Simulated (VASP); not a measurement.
Computed with PBEsol GGA, VASP's PBE PAW potentials (set 64) (plane waves; VASP). For the alloy's cell: Settings: 400 eV cut-off, 15×15×4 Γ-centred mesh, tetrahedra with Blöchl corrections, potentials Pt Pd.

```tsv
end member	E (eV/atom)	V (Å³/atom)	gap (eV)
Pd (fcc)	-5.9608	14.51	0.00
Pt (fcc)	-6.9625	15.00	0.00
```

A hypothetical ordered cell, built on the fcc lattice as a model of the alloy, with a fraction 0.25 of the second end member relaxes to

Pd$_{3}$Pt has the trigonal space group R-3m, hexagonal axes (No. 166), Pearson symbol hR4. Lattice parameters: a = b = 2.740 Å, c = 26.927 Å, α = β = 90.00°, γ = 120.00°. Pt on 3a sees 6 Pt at 2.740 Å and 6 Pd at 2.758 Å (cuboctahedral). Pd1 on 6c is surrounded by 9 Pd at 2.733–2.740 Å and 3 Pt at 2.758 Å (cuboctahedral). Pd2 on 3b is surrounded by 12 Pd at 2.733–2.740 Å (cuboctahedral). (Neighbours: up to the widest gap in distance over summed covalent radii, below 1.35, at either atom.)
(The calculation used a cell of 4 atoms; values per cell refer to that cell.)

Unless said otherwise, spin-orbit coupling is left out, though it shifts the bands of the heavy elements here.

Problem. Estimate the mixing energy, the deviation from a linear volume and the gap.

Solution. Its energy is -6.2318 eV/atom, so the mixing energy is -21 meV/atom. The volume of 14.59 Å³/atom lies -0.3 % from the linear mean. The cell is without a gap at this level.
